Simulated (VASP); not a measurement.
Set up this calculation in VASP 6.6.1, as the native input.

| Quantity | Value |
| --- | --- |
| Task | relaxation of the atoms |
| Functional | PBE |
| Dispersion | D3(BJ) |
| Potentials or basis | VASP PAW PBE potentials, release 64 (Ge_d, Sn_d, H) |
| Cutoff | 520 eV |
| k mesh | 9 × 9 × 1 |
| Occupations | gaussian, width 0.02 eV |
| Spin | no spin polarisation |
| Dipole correction | yes |
| Further INCAR settings | ALGO = Fast; EDIFF = 1e-06; IBRION = 2; EDIFFG = -0.01; NSW = 60 |

The structure of SnGeH2 lies in POSCAR:

```
SnGeH2
1.0
    4.1908952354      0.0000000000      0.0000000000
   -2.0954476177      3.6294217384      0.0000000000
    0.0000000000      0.0000000000     32.0000000000
Ge Sn H
1 1 2
Direct
    0.3333333333      0.6666666667      0.5122234139
    0.6666666667      0.3333333333      0.4876396366
    0.3333333333      0.6666666667      0.5607365158
    0.6666666667      0.3333333333      0.4334629338
```

The cell was built by a generator and needn't be a form met in nature.

The cell isn't the ideal one: biaxial strain -0.040, atoms relaxed.

These files were run (other wordings do the same):

INCAR

```
ALGO     = Fast           # electronic algorithm
DIPOL    = 0.5 0.5 0.499
EDIFF    = 1E-6           # SCF threshold, eV
EDIFFG   = -0.01          # ionic threshold
ENCUT    = 520            # plane-wave cutoff, eV
GGA      = PE             # functional
IBRION   = 2              # ionic algorithm
IDIPOL   = 3            
ISIF     = 2              # what is computed and relaxed
ISMEAR   = 0              # smearing method
IVDW     = 12             # dispersion correction
LASPH    = T              # aspherical terms in the spheres
LCHARG   = F              # write CHGCAR
LDIPOL   = T            
LREAL    = F              # projectors in reciprocal space
LWAVE    = F              # write WAVECAR
NELM     = 100            # most SCF steps
NSW      = 60             # ionic steps
PREC     = Accurate       # precision mode
SIGMA    = 0.02           # smearing width, eV
```

KPOINTS

```
k-points
0
Gamma
  9 9 1
```

Potentials or basis: VASP PAW PBE potentials, release 64 (Ge_d, Sn_d, H).

The run is started by

```bash
$ cat potpaw_PBE.64/Ge_d/POTCAR potpaw_PBE.64/Sn_d/POTCAR potpaw_PBE.64/H/POTCAR > POTCAR
$ mpirun -np 1 vasp_std > vasp.out
```

Results of the run:

```json
{
  "Energy gained by relaxing": "6.0 meV/atom",
  "Ionic steps": "10",
  "Largest force after relaxing": "0.007 eV/Å",
  "Band gap on the k mesh": "1.25 eV, direct",
  "Dispersion energy per atom": "-0.092 eV"
}
```

Caveat: spin-orbit coupling is left out, which moves the levels of the heavy elements.

It took 6.2 min on 1 thread of Intel(R) Xeon(R) 6975P-C (Granite Rapids), on a shared host, peak memory 0.68 GiB.
